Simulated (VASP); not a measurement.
The system is EuMo.

```
Eu Mo
1.0
     3.53145    0.00000    0.00000
     0.00000    3.53145    0.00000
     0.00000    0.00000    3.53145
Eu Mo
1 1
Direct
  0.50000 0.50000 0.50000
  0.00000 0.00000 0.00000
```

The cell was built by a generator and needn't be a form met in nature.

| Property | Result |
| --- | --- |
| Program | VASP 6.6.1 |
| Task | relaxation of cell and atoms |
| Functional | RPBE |
| Potentials or basis | VASP PAW PBE potentials, release 64 (Eu, Mo_sv) |
| Cutoff | 600 eV |
| k mesh | 6 × 6 × 6 |
| Occupations | fermi-dirac, width 0.05 eV |
| Spin | collinear spin, ferromagnetic start |
| Starting moments | [7.0, 1.0] μB |

At the start: pressure 4.8 GPa; volume 22.02 Å³/atom.

How do energy, volume and symmetry change on relaxing?

Over 3 steps the energy falls by 45.9 meV/atom and the volume is 24.87 Å³/atom (+12.9 %); space group Pm-3m (No. 221, to 0.05 Å); moment 3.93 μB per cell.

Step by step:
| step | energy change (eV) | largest force (eV/Å) | pressure (GPa) | volume (Å³) |
| --- | --- | --- | --- | --- |
| 1 | 0.0000 | 0.0000 | 4.82 | 44.04 |
| 2 | -0.0862 | 0.0000 | 1.26 | 48.40 |
| 3 | -0.0918 | 0.0000 | 0.09 | 49.73 |

Final structure:
```
CELL_PARAMETERS angstrom
3.67745 0.00000 0.00000
0.00000 3.67745 0.00000
0.00000 0.00000 3.67745
ATOMIC_POSITIONS crystal
Eu 0.50000 0.50000 0.50000
Mo 0.00000 0.00000 0.00000
```

Caveat: the PAW data sets were made with another functional, which shifts forces and pressure a little; without U or exact exchange the f levels are misplaced, which can close gaps and shift moments and volumes.

Cost: the RPBE cell relaxation behind this (2 atoms in its input) took 3.4 min (wall time) on one MPI rank of AMD EPYC 9R45 (Zen 5). Launch command: `mpirun -np 1 vasp_std > vasp.out`. The host was shared, so the time is rough.
